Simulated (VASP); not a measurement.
VASP runs on Ag (fcc) share one base input (PBE GGA, plane waves, VASP's PBE PAW potentials (set 64)) and change the settings named in each case.

File POSCAR:
```
Ag
1
    0.0000000000     1.9867440000     2.0858840000
    2.0617260000     0.0000000000     2.0858840000
    2.0617260000     1.9867440000     0.0000000000
Ag
1
Direct
  0.0000000000   0.0000000000   0.0000000000
```

**INCAR**
```
# general
SYSTEM   =  Ag
PREC     =  Accurate
ENCUT    =  400
LREAL    =  .False.
LASPH    =  .True.

# electronic loop
EDIFF    =  1E-6
NELM     =  100
ALGO     =  Normal
LMAXMIX  =  4

# smearing
ISMEAR   =  1
SIGMA    =  0.1

# functional
GGA      =  PE

# ions
ISIF     =  2

# output
LWAVE    =  .False.
LCHARG   =  .False.
```

**KPOINTS**
```
Automatic mesh
0
Gamma
 14 14 14
```

POTCAR, in this order: Ag (PBE.64 set). Program: vasp_std.

```tsv
change	E(σ→0) (eV/atom)	pressure (GPa)
base run	-2.7050	4.01
GGA removed, LMIXTAU = .TRUE., METAGGA = R2SCAN	-21.3542	___
GGA = 91	-2.7379	4.20
GGA removed, LMIXTAU = .TRUE., METAGGA = SCAN	-31.3748	-0.60
GGA removed, LMIXTAU = .TRUE., METAGGA = TPSS	-11.1233	-0.01
AGGAC = 0.0, GGA = BO, LUSE_VDW = .TRUE., PARAM1 = 0.1833333333, PARAM2 = 0.22	0.3598	2.92
IVDW = 13	-3.2717	-0.94
```

Question: Complete the blanks.

Answer: 
- GGA removed, LMIXTAU = .TRUE., METAGGA = R2SCAN, pressure (GPa): 1.18

Energies of different potentials or functionals have different zeros.

Left out are runs that ran out of time, are held back, or changed the cell or the kind of run, fixed moments of cells without a moment, rows past the twelfth, gaps on odd meshes, pressures of charged cells and columns that move by less than the noise.

The compound is Ag in the fcc structure. The cell was not relaxed at this level, it is distorted from the ideal structure.
